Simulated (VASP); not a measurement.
Relaxed, unreconstructed slabs of Al (fcc). All values below come from PBEsol GGA, VASP's PBE PAW potentials (set 64) (plane waves; VASP).

Slab and bulk use different k-meshes, so the surface energy is good to a few per cent at best.

Q: Order the faces (211) [12 atoms], (110) [8 atoms], (210) [10 atoms], (111) [4 atoms], (100) [6 atoms] by surface energy, lowest first.

A: (111) [4 atoms] (1.01 J/m²), (100) [6 atoms] (1.07 J/m²), (211) [12 atoms] (1.09 J/m²), (110) [8 atoms] (1.16 J/m²), (210) [10 atoms] (1.21 J/m²). Neighbours in this order lie close to or within the error of a few per cent: (100) and (211) can't be told apart, and only the gap between the lowest and the highest face is clear.

Q: And what are their work functions?

A: (211) [12 atoms] 4.23 eV, (110) [8 atoms] 4.17 eV, (210) [10 atoms] 4.24 eV, (111) [4 atoms] 4.14 eV, (100) [6 atoms] 4.24 eV. In slabs of Al this thin, quantum size effects can shift the work function by as much as these faces differ, so the values don't settle their order.

Runs of the series that failed, ran out of time, didn't relax or are held back are left out, and each face is given by its thickest slab.

The cell is a thin slab with vacuum, built from Al (fcc).
